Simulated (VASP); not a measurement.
# Mn in VASP: single point with PBEsol

Aim: the single point of Mn with PBEsol.

All numbers are computed with VASP 6.6.1; they aren't measurements. Logs are shortened: lines on timing, memory, paths and dates and some standing lists are left out, and cuts for length are marked.

**1. The structure**

The cell holds a slab with vacuum, 1 atom: a = 3.048 Å, b = 3.048 Å, c = 14.000 Å, α = 90.00°, β = 90.00°, γ = 90.00°.

The cell was built by a generator and needn't be a form met in nature.

**2. Single point, PBEsol, collinear spin, typed start**

Input file INCAR:

```
SYSTEM = Mn
PREC = Accurate
ENCUT = 520
EDIFF = 1E-6
ISMEAR = -1
SIGMA = 0.15
LREAL = .FALSE.
LASPH = .TRUE.
NELM = 150
ALGO = Normal
ISIF = 2
LWAVE = .FALSE.
LCHARG = .FALSE.
ISPIN = 2
MAGMOM = 3.5
LORBIT = 11
LMAXMIX = 4
GGA = PS
NBANDS = 16
```

Input file KPOINTS:

```
regular mesh
0
G
  12 12 1
  0 0 0
```

Input file POSCAR:

```
Mn
1.0
    3.0480000000      0.0000000000      0.0000000000
    0.0000000000      3.0480000000      0.0000000000
    0.0000000000      0.0000000000     14.0000000000
Mn
1
Direct
    0.0000000000      0.0000000000      0.5000000000
```

Potentials or basis: VASP PAW PBE potentials, release 64 (Mn_pv).

Run with:

```sh
> cat potpaw_PBE.64/Mn_pv/POTCAR > POTCAR
> mpirun -np 1 vasp_std > vasp.out
```

OUTCAR:

```text
SYSTEM = Mn
   PREC = Accurate
   ENCUT = 520
   EDIFF = 1E-6
   ISMEAR = -1
   LREAL = .FALSE.
   LASPH = .TRUE.
   NELM = 150
   ISIF = 2
   ISPIN = 2
   LORBIT = 11
   GGA = PS

 ion  position               nearest neighbor table
   1  0.000  0.000  0.500-

  LATTYP: Found a simple tetragonal cell.
 ALAT       =     3.0480000000
 C/A-ratio  =     4.5931758530

  Lattice vectors:

 A1 = (   3.0480000000,   0.0000000000,   0.0000000000)
 A2 = (   0.0000000000,   3.0480000000,   0.0000000000)
 A3 = (   0.0000000000,   0.0000000000,  14.0000000000)

Analysis of symmetry for initial positions (statically):
=====================================================================
 Subroutine PRICEL returns:
 Original cell was already a primitive cell.

 Routine SETGRP: Setting up the symmetry group for a
 simple tetragonal supercell.

 Subroutine GETGRP returns: Found 16 space group operations
 (whereof 16 operations were pure point group operations)
 out of a pool of 16 trial point group operations.

The static configuration has the point symmetry D_4h.

Analysis of symmetry for dynamics (positions and initial velocities):
=====================================================================
 Subroutine PRICEL returns:
 Original cell was already a primitive cell.

 Routine SETGRP: Setting up the symmetry group for a
 simple tetragonal supercell.

 Subroutine GETGRP returns: Found 16 space group operations
 (whereof 16 operations were pure point group operations)
 out of a pool of 16 trial point group operations.

The dynamic configuration has the point symmetry D_4h.

Analysis of structural, dynamic, and magnetic symmetry:
=====================================================================
 Subroutine PRICEL returns:
 Original cell was already a primitive cell.

 Routine SETGRP: Setting up the symmetry group for a
 simple tetragonal supercell.

 Subroutine GETGRP returns: Found 16 space group operations
 (whereof 16 operations were pure point group operations)
 out of a pool of 16 trial point group operations.

The overall configuration has the point symmetry D_4h.

 Subroutine INISYM returns: Found 16 space group operations
 (whereof 16 operations are pure point group operations),
 and found     1 'primitive' translations

----------------------------------------------------------------------------------------

                                     Primitive cell

  volume of cell :     130.0643

  direct lattice vectors                    reciprocal lattice vectors
     3.048000000  0.000000000  0.000000000     0.328083990  0.000000000  0.000000000
     0.000000000  3.048000000  0.000000000     0.000000000  0.328083990  0.000000000
     0.000000000  0.000000000 14.000000000     0.000000000  0.000000000  0.071428571

  length of vectors
     3.048000000  3.048000000 14.000000000     0.328083990  0.328083990  0.071428571

  position of ions in fractional coordinates (direct lattice)
     0.000000000  0.000000000  0.500000000

  ion indices of the primitive-cell ions
   primitive index   ion index
                 1           1

----------------------------------------------------------------------------------------

 KPOINTS: regular mesh

Automatic generation of k-mesh.
 Grid dimensions read from file:
 generate k-points for:   12   12    1

 Generating k-lattice:

  Cartesian coordinates                     Fractional coordinates (reciprocal lattice)
     0.027340332  0.000000000  0.000000000     0.083333333  0.000000000  0.000000000
     0.000000000  0.027340332  0.000000000     0.000000000  0.083333333  0.000000000
     0.000000000  0.000000000  0.071428571     0.000000000  0.000000000  1.000000000

  Length of vectors
     0.027340332  0.027340332  0.071428571

  Shift w.r.t. Gamma in fractional coordinates (k-lattice)
     0.000000000  0.000000000  0.000000000

 Subroutine IBZKPT returns following result:
 ===========================================

 Found     28 irreducible k-points:

 Following reciprocal coordinates:
            Coordinates               Weight
  0.000000  0.000000  0.000000      1.000000
  0.083333  0.000000  0.000000      4.000000
  0.166667  0.000000  0.000000      4.000000
  0.250000  0.000000  0.000000      4.000000
  0.333333  0.000000  0.000000      4.000000
  0.416667  0.000000  0.000000      4.000000
[... 16 lines left out ...]
  0.333333  0.333333  0.000000      4.000000
  0.416667  0.333333  0.000000      8.000000
 [... further k-points ...]
   k-points           NKPTS =     28   k-points in BZ     NKDIM =     28   number of bands    NBANDS=     16
   number of dos      NEDOS =    301   number of ions     NIONS =      1
   total plane-waves  NPLWV =  62208
   dimension x,y,z NGX =    24 NGY =   24 NGZ =  108
   dimension x,y,z NGXF=    48 NGYF=   48 NGZF=  216
   ions per type =               1
   NGX,Y,Z   is equivalent  to a cutoff of  13.09, 13.09, 12.82 a.u.
   NGXF,Y,Z  is equivalent  to a cutoff of  26.18, 26.18, 25.65 a.u.
 SYSTEM =  Mn
   PREC   = accura    normal or accurate (medium, high low for compatibility)
   ISTART =      0    job   : 0-new  1-cont  2-samecut
   ICHARG =      2    charge: 1-file 2-atom 10-const
   ISPIN  =      2    spin polarized calculation?
   LNONCOLLINEAR =      F non collinear calculations
   LSORBIT =      F    spin-orbit coupling
   LASPH  =      T    aspherical Exc in radial PAW
   ENCUT  =  520.0 eV  38.22 Ry    6.18 a.u.   5.67  5.67 26.03*2*pi/ulx,y,z
   NELM   =    150;   NELMIN=  2; NELMDL= -5     # of ELM steps
   EDIFF  = 0.1E-05   stopping-criterion for ELM
   LREAL  =      F    real-space projection
   EDIFFG = 0.1E-04   stopping-criterion for IOM
   NSW    =      0    number of steps for IOM
   IBRION =     -1    ionic relax: 0-MD 1-quasi-New 2-CG
   NFREE  =      0    steps in history (QN), initial steepest desc. (CG)
   ISIF   =      2    stress and relaxation
   ISYM   =      2    0-nonsym 1-usesym 2-fastsym
   POTIM  = 0.5000    time-step for ionic-motion
   TEBEG  =    0.0;   TEEND  =   0.0 temperature during run
   PSTRESS=    0.0 pullay stress
   NELECT =      13.0000    total number of electrons
   NUPDOWN=      -1.0000    fix difference up-down
   EMIN   =  10.00;   EMAX   =-10.00  energy-range for DOS
   EFERMI =   0.00;   METHOD = LEGACY
   ISMEAR =    -1;   SIGMA  =   0.15  broadening in eV -4-tet -1-fermi 0-gaus
   EFERMI_NEDOS =   21; number of points for ismear=-14 and -15
   IALGO  =     38    algorithm
   IMIX   =      4    mixing-type and parameters
     AMIX     =   0.40;   BMIX     =  1.00
     AMIX_MAG =   1.60;   BMIX_MAG =  1.00
  volume/ion in A,a.u.               =     130.06       877.72
  Fermi-wavevector in a.u.,A,eV,Ry     =   0.759749  1.435717  7.853529  0.577218
  Thomas-Fermi vector in A             =   1.858613
   LORBIT       =     11    0 simple, 1 ext, 2 COOP (PROOUT), +10 PAW based schemes
   GGA     = PS    functional components
   LHFCALC =     F    Hartree Fock is set to
   AEXX    =    0.0000 exact exchange contribution
   IVDW    =     0    specifies the selected vdW correction
   LEPSILON=     F    determine dielectric tensor
   LRPA    =     F    only Hartree local field effects (RPA)
 spin polarized calculation
  energy-cutoff  :      520.00
  volume of cell :      130.06
 maximum number of plane-waves:      3536
 NGX is ok and might be reduce to    24
   NGX = 11   NGY = 11   NGZ = 53

 number of electron      13.0000005 magnetization       4.5880208

 Free energy of the ion-electron system (eV)
  ---------------------------------------------------
  ext. energy  EPLUGINS =         0.00000000
  ---------------------------------------------------
  free energy    TOTEN  =        -6.81578054 eV

  energy without entropy =       -6.69291042  energy(sigma->0) =       -6.75434548

 E-fermi :  -2.0638     XC(G=0):  -2.8415

 val. band max:       -2.1190007655   @ k =   0.0833   0.0833   0.0000
 cond. band min:      -2.0594116008   @ k =   0.1667   0.0000   0.0000
 fundamental gap:      0.0595891647
 Fermi energy:        -2.0637777276

 spin component 1

 k-point     1 :       0.0000    0.0000    0.0000
  band No.  band energies     occupation
      1     -52.8133      1.00000
      2     -52.3098      1.00000
      3     -52.3098      1.00000
      4      -6.8406      1.00000
      5      -5.5314      1.00000
      6      -5.2932      1.00000
[... 8 lines left out ...]
     15       6.1065      0.00000
     16       9.2675      0.00000
[... 419 lines left out ...]
 k-point    24 :       0.4167    0.3333    0.0000
  band No.  band energies     occupation
      1     -52.8075      1.00000
      2     -52.3460      1.00000
      3     -52.3378      1.00000
      4      -5.3324      1.00000
      5      -5.3311      1.00000
      6      -5.1898      1.00000
[... 8 lines left out ...]
     15       6.8664      0.00000
     16       6.9486      0.00000

 [... further k-points ...]

 spin component 2

 k-point     1 :       0.0000    0.0000    0.0000
  band No.  band energies     occupation
      1     -48.2693      1.00000
      2     -48.0604      1.00000
      3     -48.0604      1.00000
      4      -5.7011      1.00000
      5      -2.1938      0.70404
      6      -1.6392      0.05568
[... 8 lines left out ...]
     15       6.5151      0.00000
     16      10.4980      0.00000
[... 419 lines left out ...]
 k-point    24 :       0.4167    0.3333    0.0000
  band No.  band energies     occupation
      1     -48.2621      1.00000
      2     -48.1042      1.00000
      3     -48.0942      1.00000
      4      -2.4301      0.91997
      5      -1.5621      0.03408
      6      -1.2935      0.00585
[... 8 lines left out ...]
     15       7.1651      0.00000
     16       7.1863      0.00000

 [... further k-points ...]

------------------------ aborting loop because EDIFF is reached ----------------------------------------

  FORCE on cell =-STRESS in cart. coord.  units (eV):
  Direction    XX          YY          ZZ          XY          YZ          ZX
  --------------------------------------------------------------------------------------
  -------------------------------------------------------------------------------------
  Total       -2.2144666     -2.2144666     -0.0051354      0.0000000     -0.0000000     -0.0000000
  in kB      -27.2785800    -27.2785800     -0.0632594      0.0000000     -0.0000000     -0.0000000
  external PRESSURE =     -18.2068065 kB  Pullay stress =       0.0000000 kB

 VOLUME and BASIS-vectors are now :
 -----------------------------------------------------------------------------
  energy-cutoff  :      520.00
  volume of cell :      130.06
      direct lattice vectors                 reciprocal lattice vectors
     3.048000000  0.000000000  0.000000000     0.328083990  0.000000000  0.000000000
     0.000000000  3.048000000  0.000000000     0.000000000  0.328083990  0.000000000
     0.000000000  0.000000000 14.000000000     0.000000000  0.000000000  0.071428571

 POSITION                                       TOTAL-FORCE (eV/Angst)
 -----------------------------------------------------------------------------------
      0.00000      0.00000      7.00000         0.000000      0.000000      0.000000
 -----------------------------------------------------------------------------------
    total drift:                                0.000000     -0.000000      0.000000

  FREE ENERGIE OF THE ION-ELECTRON SYSTEM (eV)
  ---------------------------------------------------
  free  energy   TOTEN  =        -6.8157805354 eV

  energy  without entropy=       -6.6929104222  energy(sigma->0) =       -6.75434548

 total charge

# of ion       s       p       d       tot
------------------------------------------
    1        0.328   6.063   4.891  11.281

 magnetization (x)

# of ion       s       p       d       tot
------------------------------------------
    1        0.045   0.024   4.099   4.168
```

It took 63 s on 1 thread of Intel Xeon 6975P-C (Granite Rapids), shared host; peak memory 0.32 GiB.

What came out:

```yaml
Free_energy: -6.8158 eV
Band_gap_on_the_k_mesh: none (metal or under the smearing width)
Net_moment: 4.59 μB per cell
Site_moments: Mn +4.17 μB
Valence_electrons_inside_the_program's_atomic_spheres: Mn 11.28
```

Caveat: the PAW data sets were made with another functional, which shifts forces and pressure a little.
